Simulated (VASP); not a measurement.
FePt (L1_0) relaxed at rising pressure, in one space group throughout; other phases were not tried. The pressures are those reached. Calculation: PBE GGA, VASP's PBE PAW potentials (set 64) (plane waves; VASP 6.6.1).

| P (GPa) | V (Å³/atom) | k-mesh |
|---|---|---|
| -0.02 | 13.974 | 13×13×10 |
| 5.09 | 13.658 | 13×13×10 |
| 9.99 | 13.391 | 14×14×10 |
| 20.11 | 12.913 | 14×14×10 |
| 29.95 | 12.515 | 14×14×10 |

A change of mesh leaves a small step in the series.

Problem. Fit an equation of state and predict the volume at 44.95 GPa.

Solution. Least squares on the third-order Birch-Murnaghan form, P = (3B0/2)(y⁷ − y⁵)[1 + (3/4)(B′ − 4)(y² − 1)] with y = (V0/V)^(1/3), gives V0 = 13.971 Å³/atom, B0 = 216 GPa and B′ = 4.2, and so 12.010 Å³/atom. The run gave 12.017 Å³/atom, +0.1 % from the fit.

Pressures at which the relaxation failed are left out.

The compound is FePt in the L1_0 structure. Each run started ferromagnetic, with moments of 2.9 μB on Fe and 0.3 μB on Pt; other spin orders were not tried.
